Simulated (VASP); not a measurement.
All values below come from PBEsol GGA, VASP's PBE PAW potentials (set 64) (plane waves; VASP).

Input for VASP

File POSCAR:
```
TbNi
10.346510
  0.1838006246  -0.5000000000   0.0000000000
  0.1838006246   0.5000000000   0.0000000000
  0.0000000000   0.0000000000   0.4150715555
Tb Ni
2 2
direct
  0.8610600000   0.1389400000   0.7500000000
  0.1389400000   0.8610600000   0.2500000000
  0.5707100000   0.4292900000   0.7500000000
  0.4292900000   0.5707100000   0.2500000000
```

**INCAR**
```
# general
SYSTEM  = TbNi
PREC    = Accurate
ENCUT   = 300   # plane-wave cut-off (eV)
LREAL   = .False.   # projection in real space or not
LASPH   = .True.   # aspherical one-centre terms

# electronic loop
EDIFF   = 1E-6   # SCF stop (eV)
NELM    = 100   # most electronic steps
ALGO    = Normal   # blocked Davidson
LMAXMIX = 6   # l cut-off of mixed one-centre charges

# smearing
ISMEAR  = 0   # Gaussian
SIGMA   = 0.2

# functional
GGA     = PS   # PBEsol

# spin
ISPIN   = 2   # spin-polarised

# ions
ISIF    = 2   # forces and stress, cell fixed

# output
LWAVE   = .False.
LCHARG  = .False.
LORBIT  = 11   # lm-projected
```

File KPOINTS:
```
Regular mesh
0
Gamma
  4 4 3
```

POTCAR, in this order: Tb Ni (PBE.64 set). Program: vasp_std. The INCAR's line for the spin-polarised start is left out here.

The resulting files:

**OUTCAR**
```
 ion  position               nearest neighbor table
   1  0.861  0.139  0.750-   3 2.88   3 2.88   4 2.95   4 2.95   4 2.95   4 2.95   3 3.00
   2  0.139  0.861  0.250-   4 2.88   4 2.88   3 2.95   3 2.95   3 2.95   3 2.95   4 3.00
   3  0.571  0.429  0.750-   4 2.60   4 2.60   1 2.88   1 2.88   2 2.95   2 2.95   2 2.95   2 2.95
                             1 3.00
   4  0.429  0.571  0.250-   3 2.60   3 2.60   2 2.88   2 2.88   1 2.95   1 2.95   1 2.95   1 2.95
                             2 3.00
  LATTYP: Found a base centered orthorhombic cell.
 ALAT       =     3.8033900000
 B/A-ratio  =     2.7203389608
 C/A-ratio  =     1.1291353240
 Subroutine PRICEL returns:
 Original cell was already a primitive cell.
 Subroutine GETGRP returns: Found  8 space group operations
The static configuration has the point symmetry C_2h.
 The point group associated with its full space group is D_2h.
The dynamic configuration has the point symmetry C_2h.
The overall configuration has the point symmetry C_2h.
 Subroutine INISYM returns: Found  8 space group operations
 Subroutine IBZKPT returns following result:
 Found     14 irreducible k-points:

 Following reciprocal coordinates:
            Coordinates               Weight
  0.000000  0.000000  0.000000      1.000000
  0.250000  0.000000  0.000000      4.000000
  0.500000  0.000000  0.000000      2.000000
  0.250000  0.250000  0.000000      2.000000
  0.500000  0.250000  0.000000      4.000000
 -0.250000  0.250000  0.000000      2.000000
  0.500000  0.500000  0.000000      1.000000
  0.000000  0.000000  0.333333      2.000000
  0.250000  0.000000  0.333333      8.000000
  0.500000  0.000000  0.333333      4.000000
  0.250000  0.250000  0.333333      4.000000
  0.500000  0.250000  0.333333      8.000000
 -0.250000  0.250000  0.333333      4.000000
  0.500000  0.500000  0.333333      2.000000
   k-points           NKPTS =     14   k-points in BZ     NKDIM =     14   number of bands    NBANDS=     40
   number of dos      NEDOS =    301   number of ions     NIONS =      4
...
```

OSZICAR:
```
...
DAV:  12    -0.382013516692E+02    0.14078E+02   -0.94788E+00  3168   0.248E+01    0.763E+01
DAV:  13    -0.363172373858E+02    0.18841E+01   -0.19000E+00  3648   0.831E+00    0.656E+01
DAV:  14    -0.328800066382E+02    0.34372E+01   -0.34821E+00  3728   0.165E+01    0.480E+01
DAV:  15    -0.301286167224E+02    0.27514E+01   -0.12029E+01  3608   0.380E+01    0.327E+01
DAV:  16    -0.314883225941E+02   -0.13597E+01   -0.20322E+00  3624   0.216E+01    0.271E+01
DAV:  17    -0.322592384342E+02   -0.77092E+00   -0.55519E-01  3928   0.133E+01    0.244E+01
DAV:  18    -0.328303314486E+02   -0.57109E+00   -0.34696E-01  3728   0.574E+00    0.230E+01
DAV:  19    -0.333954220566E+02   -0.56509E+00   -0.28151E-01  3968   0.581E+00    0.212E+01
DAV:  20    -0.336837525457E+02   -0.28833E+00   -0.53989E-01  3632   0.861E+00    0.161E+01
DAV:  21    -0.338535428963E+02   -0.16979E+00   -0.26067E-01  3744   0.390E+00    0.158E+01
DAV:  22    -0.339049700398E+02   -0.51427E-01   -0.31951E-02  3888   0.100E+00    0.162E+01
DAV:  23    -0.339412075562E+02   -0.36238E-01   -0.12911E-02  3664   0.127E+00    0.157E+01
DAV:  24    -0.339698554895E+02   -0.28648E-01   -0.50430E-03  3880   0.490E-01    0.157E+01
DAV:  25    -0.339796946746E+02   -0.98392E-02   -0.12899E-03  3944   0.207E-01    0.156E+01
DAV:  26    -0.339567345043E+02    0.22960E-01   -0.20348E-03  3416   0.546E-01    0.154E+01
DAV:  27    -0.339429106957E+02    0.13824E-01   -0.26041E-03  3368   0.669E-01    0.150E+01
DAV:  28    -0.339090885731E+02    0.33822E-01   -0.19386E-02  3424   0.175E+00    0.134E+01
DAV:  29    -0.340556682680E+02   -0.14658E+00   -0.68502E-02  3808   0.356E+00    0.142E+01
DAV:  30    -0.342270460296E+02   -0.17138E+00   -0.48769E-02  3800   0.278E+00    0.160E+01
DAV:  31    -0.342005810551E+02    0.26465E-01   -0.17062E-02  3824   0.149E+00    0.155E+01
DAV:  32    -0.341085459493E+02    0.92035E-01   -0.93264E-03  3584   0.132E+00    0.149E+01
DAV:  33    -0.340790488128E+02    0.29497E-01   -0.37920E-03  3672   0.530E-01    0.149E+01
DAV:  34    -0.340223702150E+02    0.56679E-01   -0.28526E-03  3992   0.793E-01    0.144E+01
DAV:  35    -0.337496793727E+02    0.27269E+00   -0.10487E-01  3672   0.383E+00    0.110E+01
DAV:  36    -0.335944833633E+02    0.15520E+00   -0.86970E-02  3704   0.253E+00    0.879E+00
DAV:  37    -0.336310229503E+02   -0.36540E-01   -0.33204E-02  3520   0.133E+00    0.902E+00
DAV:  38    -0.336282254946E+02    0.27975E-02   -0.18568E-03  3800   0.313E-01    0.898E+00
DAV:  39    -0.336088141773E+02    0.19411E-01   -0.86091E-04  3760   0.372E-01    0.874E+00
DAV:  40    -0.335904965808E+02    0.18318E-01   -0.84821E-04  3840   0.316E-01    0.854E+00
DAV:  41    -0.334569654964E+02    0.13353E+00   -0.44733E-02  3760   0.256E+00    0.654E+00
DAV:  42    -0.334046037557E+02    0.52362E-01   -0.37719E-02  3656   0.158E+00    0.498E+00
DAV:  43    -0.333555331935E+02    0.49071E-01   -0.33888E-02  3808   0.178E+00    0.364E+00
DAV:  44    -0.333612892337E+02   -0.57560E-02   -0.18105E-02  3568   0.740E-01    0.390E+00
DAV:  45    -0.333657071942E+02   -0.44180E-02   -0.76521E-04  4032   0.247E-01    0.386E+00
DAV:  46    -0.333653033405E+02    0.40385E-03   -0.35866E-04  3816   0.161E-01    0.377E+00
DAV:  47    -0.333722292714E+02   -0.69259E-02   -0.10506E-03  3664   0.409E-01    0.404E+00
DAV:  48    -0.333727473168E+02   -0.51805E-03   -0.21069E-04  3576   0.707E-02    0.403E+00
DAV:  49    -0.333777026861E+02   -0.49554E-02   -0.75415E-04  3648   0.393E-01    0.419E+00
DAV:  50    -0.333778742462E+02   -0.17156E-03   -0.76802E-04  3592   0.251E-01    0.417E+00
DAV:  51    -0.333340791134E+02    0.43795E-01   -0.71694E-02  3664   0.284E+00    0.228E+00
DAV:  52    -0.333353514982E+02   -0.12724E-02   -0.15589E-02  3208   0.518E-01    0.268E+00
DAV:  53    -0.333349209008E+02    0.43060E-03   -0.46800E-04  3728   0.114E-01    0.267E+00
DAV:  54    -0.333352597804E+02   -0.33888E-03   -0.22262E-04  3288   0.154E-01    0.255E+00
DAV:  55    -0.333402019087E+02   -0.49421E-02   -0.44997E-03  3672   0.731E-01    0.226E+00
DAV:  56    -0.333391030463E+02    0.10989E-02   -0.26749E-02  3616   0.220E+00    0.204E+00
DAV:  57    -0.333394828359E+02   -0.37979E-03   -0.47786E-03  3264   0.337E-01    0.216E+00
DAV:  58    -0.333387130327E+02    0.76980E-03   -0.21725E-04  3712   0.112E-01    0.204E+00
DAV:  59    -0.333383626031E+02    0.35043E-03   -0.33882E-05  3576   0.561E-02    0.200E+00
DAV:  60    -0.333370056367E+02    0.13570E-02   -0.22245E-03  3896   0.511E-01    0.194E+00
DAV:  61    -0.333378031373E+02   -0.79750E-03   -0.60284E-03  3736   0.830E-01    0.175E+00
DAV:  62    -0.333407211556E+02   -0.29180E-02   -0.48215E-03  3800   0.620E-01    0.206E+00
DAV:  63    -0.333423379959E+02   -0.16168E-02   -0.39964E-03  3688   0.566E-01    0.229E+00
DAV:  64    -0.333434337767E+02   -0.10958E-02   -0.34558E-04  3376   0.155E-01    0.227E+00
DAV:  65    -0.333439582487E+02   -0.52447E-03   -0.36972E-04  3920   0.174E-01    0.236E+00
DAV:  66    -0.333433241627E+02    0.63409E-03   -0.20365E-04  3704   0.211E-01    0.242E+00
DAV:  67    -0.333437930064E+02   -0.46884E-03   -0.30752E-04  3432   0.182E-01    0.249E+00
DAV:  68    -0.333437777127E+02    0.15294E-04   -0.96631E-05  3880   0.812E-02    0.254E+00
DAV:  69    -0.333442162676E+02   -0.43855E-03   -0.45756E-04  3808   0.286E-01    0.266E+00
DAV:  70    -0.333441982045E+02    0.18063E-04   -0.25278E-03  3832   0.740E-01    0.282E+00
DAV:  71    -0.333433012948E+02    0.89691E-03   -0.27803E-03  3912   0.568E-01    0.276E+00
DAV:  72    -0.333420778341E+02    0.12235E-02   -0.35657E-03  3632   0.538E-01    0.258E+00
DAV:  73    -0.333382546662E+02    0.38232E-02   -0.69912E-03  3728   0.911E-01    0.209E+00
DAV:  74    -0.333403773643E+02   -0.21227E-02   -0.13160E-03  3632   0.296E-01    0.195E+00
DAV:  75    -0.333417325135E+02   -0.13551E-02   -0.41069E-04  3808   0.249E-01    0.205E+00
DAV:  76    -0.333398487107E+02    0.18838E-02   -0.32750E-04  3968   0.223E-01    0.183E+00
DAV:  77    -0.333377069132E+02    0.21418E-02   -0.30982E-03  3928   0.552E-01    0.160E+00
DAV:  78    -0.333386886453E+02   -0.98173E-03   -0.56674E-04  3648   0.164E-01    0.156E+00
DAV:  79    -0.333388028065E+02   -0.11416E-03   -0.55494E-04  3864   0.291E-01    0.147E+00
DAV:  80    -0.333388564771E+02   -0.53671E-04   -0.12074E-04  3736   0.162E-01    0.152E+00
DAV:  81    -0.333347333947E+02    0.41231E-02   -0.61816E-03  3744   0.102E+00    0.167E+00
DAV:  82    -0.333355889334E+02   -0.85554E-03   -0.61969E-03  3800   0.849E-01    0.198E+00
DAV:  83    -0.333380558413E+02   -0.24669E-02   -0.21570E-03  3912   0.446E-01    0.207E+00
DAV:  84    -0.333382693030E+02   -0.21346E-03   -0.19387E-04  3616   0.145E-01    0.205E+00
DAV:  85    -0.333388807957E+02   -0.61149E-03   -0.39558E-04  3576   0.248E-01    0.212E+00
DAV:  86    -0.333402994975E+02   -0.14187E-02   -0.81357E-03  3656   0.116E+00    0.261E+00
DAV:  87    -0.333419352334E+02   -0.16357E-02   -0.40846E-03  3664   0.583E-01    0.254E+00
DAV:  88    -0.333454668432E+02   -0.35316E-02   -0.56701E-03  3344   0.695E-01    0.267E+00
DAV:  89    -0.333478413444E+02   -0.23745E-02   -0.17927E-03  3848   0.361E-01    0.271E+00
DAV:  90    -0.333458968985E+02    0.19444E-02   -0.22833E-04  3688   0.226E-01    0.261E+00
DAV:  91    -0.333317506006E+02    0.14146E-01   -0.25577E-02  3528   0.192E+00    0.245E+00
DAV:  92    -0.333421856631E+02   -0.10435E-01   -0.20246E-03  3720   0.571E-01    0.265E+00
DAV:  93    -0.333474457262E+02   -0.52601E-02   -0.67667E-03  4016   0.925E-01    0.315E+00
DAV:  94    -0.333491924922E+02   -0.17468E-02   -0.15804E-03  3608   0.397E-01    0.357E+00
DAV:  95    -0.333542432318E+02   -0.50507E-02   -0.27421E-02  3824   0.201E+00    0.407E+00
DAV:  96    -0.333404410450E+02    0.13802E-01   -0.63002E-02  3768   0.286E+00    0.173E+00
DAV:  97    -0.333534721333E+02   -0.13031E-01   -0.86848E-03  3712   0.125E+00    0.125E+00
DAV:  98    -0.333457540439E+02    0.77181E-02   -0.11918E-02  3848   0.131E+00    0.100E+00
DAV:  99    -0.333546847583E+02   -0.89307E-02   -0.19061E-03  3704   0.531E-01    0.824E-01
DAV: 100    -0.333541893007E+02    0.49546E-03   -0.61299E-04  3856   0.298E-01
   1 F= -.33354189E+02 E0= -.33181328E+02  d E =-.345722E+00  mag=    12.0419
```

OUTCAR:
```
------------------------ aborting loop EDIFF was not reached (unconverged)  ----------------------------
  FORCE on cell =-STRESS in cart. coord.  units (eV):
  Direction    XX          YY          ZZ          XY          YZ          ZX
  --------------------------------------------------------------------------------------
  Total       -5.0013253     -2.8102899     -4.1984908      0.0000000      0.0000000      0.0000000
  in kB      -94.8296366    -53.2856295    -79.6071708      0.0000000      0.0000000      0.0000000
  external PRESSURE =     -75.9074790 kB  Pullay stress =       0.0000000 kB
  volume of cell :       84.50
      direct lattice vectors                 reciprocal lattice vectors
     1.901695000 -5.173255000  0.000000000     0.262923339 -0.096650948  0.000000000
     1.901695000  5.173255000  0.000000000     0.262923339  0.096650948  0.000000000
     0.000000000  0.000000000  4.294542000     0.000000000  0.000000000  0.232853701
 POSITION                                       TOTAL-FORCE (eV/Angst)
 -----------------------------------------------------------------------------------
      1.90169     -3.73571      3.22091         0.000000     -0.170118     -0.000000
      1.90169      3.73571      1.07364         0.000000      0.170118      0.000000
      1.90170     -0.73160      3.22091         0.000000      0.152756      0.000000
      1.90170      0.73160      1.07364         0.000000     -0.152756     -0.000000
 -----------------------------------------------------------------------------------
    total drift:                                0.000000     -0.000000      0.000000
  FREE ENERGIE OF THE ION-ELECTRON SYSTEM (eV)
  ---------------------------------------------------
  free  energy   TOTEN  =       -33.3541893007 eV

  energy  without entropy=      -33.0084676478  energy(sigma->0) =      -33.18132847

 total charge

# of ion       s       p       d       f       tot
--------------------------------------------------
    1        2.070   5.600   0.487   8.088  16.244
    2        2.070   5.600   0.487   8.088  16.244
    3        0.567   0.290   8.349   0.000   9.206
    4        0.567   0.290   8.349   0.000   9.206
--------------------------------------------------
tot          5.274  11.778  17.671  16.176  50.900

 magnetization (x)

# of ion       s       p       d       f       tot
--------------------------------------------------
    1        0.002  -0.040   0.068   5.737   5.768
    2        0.002  -0.040   0.068   5.737   5.768
    3       -0.006   0.011   0.052   0.000   0.057
    4       -0.006   0.011   0.052   0.000   0.057
--------------------------------------------------
tot         -0.007  -0.057   0.240  11.474  11.650
```
(Selected blocks of OUTCAR.)

File stdout:
```
...
DAV:  81    -0.333347333947E+02    0.41231E-02   -0.61816E-03  3744   0.102E+00    0.167E+00
DAV:  82    -0.333355889334E+02   -0.85554E-03   -0.61969E-03  3800   0.849E-01    0.198E+00
DAV:  83    -0.333380558413E+02   -0.24669E-02   -0.21570E-03  3912   0.446E-01    0.207E+00
DAV:  84    -0.333382693030E+02   -0.21346E-03   -0.19387E-04  3616   0.145E-01    0.205E+00
DAV:  85    -0.333388807957E+02   -0.61149E-03   -0.39558E-04  3576   0.248E-01    0.212E+00
DAV:  86    -0.333402994975E+02   -0.14187E-02   -0.81357E-03  3656   0.116E+00    0.261E+00
DAV:  87    -0.333419352334E+02   -0.16357E-02   -0.40846E-03  3664   0.583E-01    0.254E+00
DAV:  88    -0.333454668432E+02   -0.35316E-02   -0.56701E-03  3344   0.695E-01    0.267E+00
DAV:  89    -0.333478413444E+02   -0.23745E-02   -0.17927E-03  3848   0.361E-01    0.271E+00
DAV:  90    -0.333458968985E+02    0.19444E-02   -0.22833E-04  3688   0.226E-01    0.261E+00
DAV:  91    -0.333317506006E+02    0.14146E-01   -0.25577E-02  3528   0.192E+00    0.245E+00
DAV:  92    -0.333421856631E+02   -0.10435E-01   -0.20246E-03  3720   0.571E-01    0.265E+00
DAV:  93    -0.333474457262E+02   -0.52601E-02   -0.67667E-03  4016   0.925E-01    0.315E+00
DAV:  94    -0.333491924922E+02   -0.17468E-02   -0.15804E-03  3608   0.397E-01    0.357E+00
DAV:  95    -0.333542432318E+02   -0.50507E-02   -0.27421E-02  3824   0.201E+00    0.407E+00
DAV:  96    -0.333404410450E+02    0.13802E-01   -0.63002E-02  3768   0.286E+00    0.173E+00
DAV:  97    -0.333534721333E+02   -0.13031E-01   -0.86848E-03  3712   0.125E+00    0.125E+00
DAV:  98    -0.333457540439E+02    0.77181E-02   -0.11918E-02  3848   0.131E+00    0.100E+00
DAV:  99    -0.333546847583E+02   -0.89307E-02   -0.19061E-03  3704   0.531E-01    0.824E-01
DAV: 100    -0.333541893007E+02    0.49546E-03   -0.61299E-04  3856   0.298E-01

 -----------------------------------------------------------------------------
|                                                                             |
|           W    W    AA    RRRRR   N    N  II  N    N   GGGG   !!!           |
|           W    W   A  A   R    R  NN   N  II  NN   N  G    G  !!!           |
|           W    W  A    A  R    R  N N  N  II  N N  N  G       !!!           |
|           W WW W  AAAAAA  RRRRR   N  N N  II  N  N N  G  GGG   !            |
|           WW  WW  A    A  R   R   N   NN  II  N   NN  G    G                |
|           W    W  A    A  R    R  N    N  II  N    N   GGGG   !!!           |
|                                                                             |
|     The electronic self-consistency was not achieved in the given           |
|     number of steps (NELM). The forces and other quantities evaluated       |
|     might not be reliable so examine the results carefully. If you find     |
|     spurious results, we suggest increasing NELM, if you were close to      |
|     convergence or switching to a different ALGO or adjusting the           |
|     density mixing parameters otherwise.                                    |
|                                                                             |
 -----------------------------------------------------------------------------

   1 F= -.33354189E+02 E0= -.33181328E+02  d E =-.345722E+00  mag=    12.0419
```

The run did not converge; its last values are not results.

At this cut-off the stress carries a Pulay error, which pulls relaxed volumes low.  The run has a spin-polarised start.

The structure comes from a computed database's TbNi entry; how it stands against other phases isn't given here. The cell was not relaxed at this level. The k-mesh is coarse (spacing up to 0.49 per Å, 2π included), so the numbers may not be converged in it. The run is one of a series of settings (KPOINTS 4×4×3 Γ-centred mesh against the base run), some of them coarse on purpose.
